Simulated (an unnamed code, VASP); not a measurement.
# CdF2 (CdF2 (111), 3 units) in two plane-wave programs, part 2 of 2

One calculation is typed for both programs; each brings its own data sets and cutoff. How far apart do they land? The structure shown is the end of the VASP relaxation below.

VASP 6.6.1 and the unnamed code.

So far: Set-up; VASP: relaxation, PBE; the unnamed code: single point, PBE; Side by side.

### 5. VASP: band structure, PBE

Level of this step: PBE; plane waves and PAW (F, Cd) (VASP).

Levels along a path test the potential and the projectors away from the mesh points.

Contents of INCAR:

```
SYSTEM = CdF2
PREC = Normal
ENCUT = 400
EDIFF = 1E-06
NELM = 120
ISMEAR = 0
SIGMA = 0.05
LREAL = .FALSE.
ALGO = Fast
GGA = PE
NBANDS = 61
LORBIT = 11
LWAVE = .FALSE.
LCHARG = .TRUE.
IDIPOL = 3
LDIPOL = .TRUE.
DIPOL = 0.5 0.5 0.5
LVHAR = .TRUE.
LVACPOTAV = .TRUE.
LELF = .TRUE.
NEDOS = 1500
```

Contents of POSCAR:

```
CdF2
1.0
    3.8113055500      0.0000000000      0.0000000000
   -1.9056527800      3.3006874300      0.0000000000
    0.0000000000      0.0000000000     25.7797948773
F Cd
6 3
Direct
    0.6666666700      0.3333333300      0.3406467427
    0.0000000000      0.0000000000      0.4053663452
    0.3333333300      0.6666666700      0.4679418213
    0.6666666700      0.3333333300      0.5320581787
    0.0000000000      0.0000000000      0.5946336548
    0.3333333300      0.6666666700      0.6593532573
    0.3333333300      0.6666666700      0.3733463824
    0.0000000000      0.0000000000      0.5000000000
    0.6666666700      0.3333333300      0.6266536176
```

Contents of KPOINTS:

```
Automatic mesh
0
Gamma
12 12 1
0 0 0
```

Contents of KPOINTS_OPT:

```
Line mode
14
Line-mode
Reciprocal
  0.00000000   0.00000000   0.00000000 GAMMA
  0.50000000   0.00000000   0.00000000 M

  0.50000000   0.00000000   0.00000000 M
  0.33333333   0.33333333   0.00000000 K

  0.33333333   0.33333333   0.00000000 K
  0.00000000   0.00000000   0.00000000 GAMMA
```

The projector-augmented-wave data sets are F and Cd (PBE family, release 64).

Command:

```console
> mpirun -np 4 vasp_std
```

Numbers of over 12 decimals in the logs are rounded to 6 here.

The log of the run:

```text
[banner, memory and clock lines left out]
running    4 mpi-ranks, on    1 nodes
[...]
LDA part: xc-table for (Slater+PW92), standard interpolation
|                                                                             |
|           W    W    AA    RRRRR   N    N  II  N    N   GGGG   !!!           |
|           W    W   A  A   R    R  NN   N  II  NN   N  G    G  !!!           |
|           W    W  A    A  R    R  N N  N  II  N N  N  G       !!!           |
|           W WW W  AAAAAA  RRRRR   N  N N  II  N  N N  G  GGG   !            |
|           WW  WW  A    A  R   R   N   NN  II  N   NN  G    G                |
|           W    W  A    A  R    R  N    N  II  N    N   GGGG   !!!           |
|                                                                             |
|     The number of bands has been changed from the values supplied in        |
|     The orbitals not found in the WAVECAR file will be initialized with     |
|     random numbers, which is usually adequate. For correlated               |
[...]
DAV:   3     0.240558552154E+05   -0.17328E+03      576
DAV:   4     0.240544406255E+05   -0.14146E+01      576
DAV:   5     0.240544315418E+05   -0.90837E-02      584
DAV:   6     0.240544314638E+05   -0.77919E-04      576
DAV:   7     0.240544314631E+05   -0.76936E-06      504
|                                                                             |
|           W    W    AA    RRRRR   N    N  II  N    N   GGGG   !!!           |
|           W    W   A  A   R    R  NN   N  II  NN   N  G    G  !!!           |
|           W    W  A    A  R    R  N N  N  II  N N  N  G       !!!           |
|           W WW W  AAAAAA  RRRRR   N  N N  II  N  N N  G  GGG   !            |
|           WW  WW  A    A  R   R   N   NN  II  N   NN  G    G                |
|           W    W  A    A  R    R  N    N  II  N    N   GGGG   !!!           |
|                                                                             |
|     Did not find any points to average over, which means that no vacuum     |
|     field-free region was found. Please increase the size of  your cell     |
|     in the dimension of the dipole correction to obtain accurate            |
|     workfunction values.                                                    |
|                                                                             |
```

From OUTCAR (step 5):

```text
  Total       -9.1258458     -9.1258458     -7.1413071      0.0000000     -0.0000000      0.0000000
  in kB      -45.0843783    -45.0843784    -35.2801698      0.0000001     -0.0000000      0.0000000
  external PRESSURE =     -41.8163088 kB  Pullay stress =       0.0000000 kB

 POSITION                                       TOTAL-FORCE (eV/Angst)
 -----------------------------------------------------------------------------------
      1.90565      1.10023      8.78180        -0.000000      0.000000     -0.002614
      0.00000      0.00000     10.45026         0.000000      0.000000     -0.012194
     -0.00000      2.20046     12.06344        -0.000000      0.000000      0.003648
      1.90565      1.10023     13.71635         0.000000      0.000000     -0.003648
      0.00000      0.00000     15.32953        -0.000000     -0.000000      0.012194
     -0.00000      2.20046     16.99799         0.000000     -0.000000      0.002614
     -0.00000      2.20046      9.62479         0.000000      0.000000      0.000880
      0.00000      0.00000     12.88990        -0.000000     -0.000000      0.000000
      1.90565      1.10023     16.15500        -0.000000     -0.000000     -0.000880
 -----------------------------------------------------------------------------------
    total drift:                                0.000000      0.000000      0.000000

  FREE ENERGIE OF THE ION-ELECTRON SYSTEM (eV)
  ---------------------------------------------------
  free  energy   TOTEN  =       -32.3962171532 eV

  energy  without entropy=      -32.3962171532  energy(sigma->0) =      -32.39621715

[... 1 part as in an earlier step ...]

[... 2 further parts left out ...]
[key lines of the parts left out:]
E-fermi :  -5.6466
```

### 6. The unnamed code: band structure, PBE

The same cell, functional, mesh and smearing now go to the unnamed code, which takes its cutoff from its data sets.

Contents of input.yaml:

```yaml
crystal:
  lattice:
    - [3.81130555, 0.0, 0.0]
    - [-1.90565278, 3.30068743, 0.0]
    - [0.0, 0.0, 25.7797948773]
  atoms:
    - { symbol: F, position: [0.66666667, 0.33333333, 0.3406467427] }
    - { symbol: F, position: [0.0, 0.0, 0.4053663452] }
    - { symbol: F, position: [0.33333333, 0.66666667, 0.4679418213] }
    - { symbol: F, position: [0.66666667, 0.33333333, 0.5320581787] }
    - { symbol: F, position: [0.0, 0.0, 0.5946336548] }
    - { symbol: F, position: [0.33333333, 0.66666667, 0.6593532573] }
    - { symbol: Cd, position: [0.33333333, 0.66666667, 0.3733463824] }
    - { symbol: Cd, position: [0.0, 0.0, 0.5] }
    - { symbol: Cd, position: [0.66666667, 0.33333333, 0.6266536176] }
hamiltonian:
  xc: pbe
  pseudopotentials: { kind: paw }
kpoints:
  mp_grid: { grid: [12, 12, 1] }
  band_path:
    path:
      - [0.0, 0.0, 0.0]
      - [0.03846, 0.0, 0.0]
      - [0.07692, 0.0, 0.0]
      - [0.15385, 0.0, 0.0]
      - [0.19231, 0.0, 0.0]
      - [0.26923, 0.0, 0.0]
      - [0.30769, 0.0, 0.0]
      - [0.34615, 0.0, 0.0]
      - [0.42308, 0.0, 0.0]
      - [0.46154, 0.0, 0.0]
      - [0.5, 0.0, 0.0]
      - [0.48718, 0.02564, 0.0]
      - [0.47436, 0.05128, 0.0]
      - [0.44872, 0.10256, 0.0]
      - [0.4359, 0.12821, 0.0]
      - [0.41026, 0.17949, 0.0]
      - [0.39744, 0.20513, 0.0]
      - [0.37179, 0.25641, 0.0]
      - [0.35897, 0.28205, 0.0]
      - [0.34615, 0.30769, 0.0]
      - [0.33333, 0.33333, 0.0]
      - [0.30769, 0.30769, 0.0]
      - [0.25641, 0.25641, 0.0]
      - [0.23077, 0.23077, 0.0]
      - [0.20513, 0.20513, 0.0]
      - [0.15385, 0.15385, 0.0]
      - [0.12821, 0.12821, 0.0]
      - [0.07692, 0.07692, 0.0]
      - [0.05128, 0.05128, 0.0]
      - [0.0, 0.0, 0.0]
    npoints: 1
scf:
  occupations: { method: gaussian, width: 0.05 }
  n_extra_bands: 10
efield:
  axis: 3
  dipole_correction: true
  ramp_width: 0.04
output:
  forces: true
  eigenvalues: true
  write_density: true
  write_potential: true
  elf: true
  volumetric_format: npy
```

Command:

```console
> dft run input.yaml --threads 4 --pin off --max-ram 9216MiB --backend cpu --events-out ev --progress --plain --runs-dir out
```

The log of the run:

```text
[...]
Crystal: 9 atoms, lattice volume = 324.308 Å³
Basis set: ecut = 420 eV, 6339 PW (Γ), exchange–correlation on 54×54×360 points (8 copies of the dense FFT grid, shifted against one another)
Bands: 61, of which v1, the nominal top of the filled ones, is band 51 counted from 1 (50 counted from 0)
Symmetry: 6 space group operations
[...]
k-point 1: bands = [... 47 lower, -3.3114, -3.2987, -3.2726, -3.2642, 0.3438, 1.0670, 2.4280, 4.8100, ... 6 higher]
  k-point 2: bands = [... 47 lower, -3.3703, -3.3332, -3.2413, -3.2244, 0.9063, 1.4993, 2.7224, 5.0827, ... 6 higher]
  k-point 18: bands = [... 47 lower, -3.3065, -3.1752, -3.1624, -3.1624, 4.0100, 4.0100, 4.4604, 7.1635, ... 6 higher]
[key lines of the parts left out:]
SCF converged after 7 iterations
Free energy (F): -29616.085345 eV
Fermi energy:    -1.456581 eV
Dipole field:    D = 0.000000 V/Å  (p = 0.000001 e·Å, saw-weighted, corrected)
Work function:   Φ+ = 6.8033 eV   Φ− = 6.8034 eV
```

It took 20 s on 4 threads of Arm Neoverse V1, shared host; peak memory 1 GiB.

### 7. Differences

Both answers:

```
                     quantity  unnamed  VASP  difference
gap over the path points (eV)   3.173  3.163      +0.011
```

Levels at points of the path, from each program's valence-band top (eV; 4 filled, then empty):

```
k (reciprocal lattice)                                 unnamed                                    VASP
     0.000 0.000 0.000  -0.24 -0.24 -0.23 -0.23 3.17 3.95 5.37  -0.24 -0.24 -0.23 -0.23 3.16 3.94 5.36
     0.038 0.000 0.000  -0.25 -0.24 -0.24 -0.23 3.22 3.99 5.39  -0.24 -0.24 -0.24 -0.23 3.21 3.98 5.38
     0.077 0.000 0.000  -0.26 -0.25 -0.23 -0.22 3.36 4.09 5.46  -0.26 -0.25 -0.23 -0.22 3.35 4.08 5.45
     0.154 0.000 0.000  -0.32 -0.28 -0.20 -0.19 3.85 4.46 5.71  -0.31 -0.28 -0.20 -0.18 3.84 4.45 5.71
     0.192 0.000 0.000  -0.34 -0.30 -0.18 -0.16 4.17 4.72 5.89  -0.33 -0.29 -0.18 -0.16 4.16 4.71 5.89
     0.269 0.000 0.000  -0.32 -0.28 -0.14 -0.11 4.90 5.32 6.32  -0.31 -0.28 -0.14 -0.10 4.89 5.31 6.32
     0.308 0.000 0.000  -0.30 -0.26 -0.12 -0.08 5.29 5.64 6.56  -0.30 -0.26 -0.12 -0.08 5.28 5.64 6.56
     0.346 0.000 0.000  -0.29 -0.23 -0.10 -0.05 5.67 5.96 6.79  -0.28 -0.23 -0.10 -0.05 5.66 5.96 6.79
     0.423 0.000 0.000  -0.27 -0.19 -0.07 -0.01 6.35 6.51 7.14  -0.27 -0.20 -0.07 -0.01 6.35 6.51 7.15
     0.462 0.000 0.000   -0.27 -0.18 -0.07 0.00 6.60 6.68 7.23   -0.26 -0.18 -0.06 0.00 6.59 6.68 7.23
```

At this near-relaxed geometry the largest component of a force difference is 28 meV/Å. Among the levels compared at these points, filled levels agree within 7 meV and empty ones within 12 meV.

### 8. Outcome

```json
{
  "difference in gap on the k mesh (single point, PBE)": "0.0099 eV",
  "r.m.s. force difference (single point, PBE)": "9.3 meV/Å",
  "difference in gap over the path points (band structure, PBE)": "0.011 eV",
  "r.m.s. force difference (band structure, PBE)": "10 meV/Å"
}
```

The r.m.s. force difference is 10 meV/Å (band structure, PBE), within the 12 meV/Å picked in this series as the mark of a large difference. How closely two codes agree says nothing of how well the functional describes the real material.

[Lines on the potential files, build, host, timing and source positions are cut from VASP's logs without a mark.]

[Logs are printed without paths, hosts, clocks, repeated set-up lines and the standing remarks that a program may print on its own settings, such as how far it seeks lower states.]

[Hosts, paths, dates, database ids (printed as entryN), source tags and the programs' standing remarks are cut or masked in the printed files.]
